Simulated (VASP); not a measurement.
All values below come from PBE GGA, VASP's PBE PAW potentials (set 64) (plane waves; VASP 6.6.1).

VASP ran on this input.

File KPOINTS:
```
Regular mesh
0
Gamma
  7 7 1
0 0 0
```

POSCAR:
```
Si slab of Si/CaF2
1.0
  3.8402970000   0.0000000000   0.0000000000
 -1.9201480000   3.3257950000   0.0000000000
  0.0000000000   0.0000000000  22.0550760000
Si
6
Cartesian
  1.9201505868   1.1085972247   8.2229453579
 -1.9201480000   3.3257950000   7.5352680750
 -0.0000015868   2.2171977753  11.4095721955
  1.9201505868   1.1085972247  10.6455038045
  0.0000000000   0.0000000000  14.5198079250
 -0.0000015868   2.2171977753  13.8321306421
```

**INCAR**
```
# general
SYSTEM  = Si slab of Si/CaF2
PREC    = Normal
ENCUT   = 450   # plane-wave cut-off (eV)
LREAL   = Auto   # projection in real space or not
LASPH   = .TRUE.   # aspherical one-centre terms
SYMPREC = 1E-4

# electronic loop
EDIFF   = 1E-6   # SCF stop (eV)
NELM    = 100
NELMIN  = 4
ALGO    = Normal   # blocked Davidson

# smearing
ISMEAR  = 1   # Methfessel-Paxton
SIGMA   = 0.1   # width (eV)

# functional
GGA     = PE   # PBE

# output
LWAVE   = .FALSE.
LCHARG  = .FALSE.
LORBIT  = 11   # lm-projected
LVHAR   = .TRUE.

# other
LDIPOL  = .TRUE.
IDIPOL  = 3
DIPOL   = 0.5 0.5 0.5
```

POTCAR, in this order: Si (PBE.64 set). Program: vasp_std. Read from the step before: WAVECAR.

What VASP printed:

### OSZICAR
```
       N       E                     dE             d eps       ncg     rms          rms(c)
DAV:   1    -0.301428344679E+02   -0.30143E+02   -0.31330E-05   360   0.340E-02    0.462E-03
DAV:   2    -0.301428305286E+02    0.39393E-05   -0.15297E-05   328   0.237E-02    0.156E-03
DAV:   3    -0.301428303862E+02    0.14248E-06   -0.21667E-06   328   0.880E-03    0.163E-03
DAV:   4    -0.301428304903E+02   -0.10416E-06   -0.26879E-07   152   0.322E-03
   1 F= -.30142830E+02 E0= -.30142603E+02  d E =-.681423E-03
```

File OUTCAR:
```
------------------------ aborting loop because EDIFF is reached ----------------------------------------
  FORCE on cell =-STRESS in cart. coord.  units (eV):
  Direction    XX          YY          ZZ          XY          YZ          ZX
  --------------------------------------------------------------------------------------
  Total        1.3829247      1.3829249      0.0764417      0.0000002      0.0000000     -0.0000000
  in kB        7.8657521      7.8657532      0.4347828      0.0000012      0.0000000     -0.0000000
  external PRESSURE =       5.3887627 kB  Pullay stress =       0.0000000 kB
  volume of cell :      281.69
      direct lattice vectors                 reciprocal lattice vectors
     3.840297000  0.000000000  0.000000000     0.260396527  0.150339955  0.000000000
    -1.920148000  3.325795000  0.000000000     0.000000000  0.300679988  0.000000000
     0.000000000  0.000000000 22.055076000     0.000000000  0.000000000  0.045341036
 POSITION                                       TOTAL-FORCE (eV/Angst)
 -----------------------------------------------------------------------------------
      1.92015      1.10860      8.22295        -0.000000      0.000000     -0.000496
      0.00000      0.00000      7.53527        -0.000000      0.000000     -0.015168
     -0.00000      2.21720     11.40957         0.000000      0.000000      0.004424
      1.92015      1.10860     10.64550         0.000000     -0.000000     -0.004424
      0.00000      0.00000     14.51981        -0.000000      0.000000      0.015168
     -0.00000      2.21720     13.83213         0.000000     -0.000000      0.000496
 -----------------------------------------------------------------------------------
    total drift:                                0.000000     -0.000000      0.000000
  FREE ENERGIE OF THE ION-ELECTRON SYSTEM (eV)
  ---------------------------------------------------
  free  energy   TOTEN  =       -30.1428304903 eV

  energy  without entropy=      -30.1421490677  energy(sigma->0) =      -30.14260335

 total charge

# of ion       s       p       d       tot
------------------------------------------
    1        0.759   0.918   0.000   1.677
    2        0.794   0.872   0.000   1.666
    3        0.771   0.907   0.000   1.678
    4        0.771   0.907   0.000   1.678
    5        0.794   0.872   0.000   1.666
    6        0.759   0.918   0.000   1.677
--------------------------------------------------
tot          4.648   5.394   0.000  10.043
```
(Selected blocks of OUTCAR.)

The cell is a thin, bare slab with vacuum, cut from Si (diamond) at right angles to the cube's body diagonal. Its faces are unreconstructed and keep their dangling bonds. The run is not spin-polarised, and the in-plane cell is held fixed under stress, so this is not the ground state of a real Si surface.
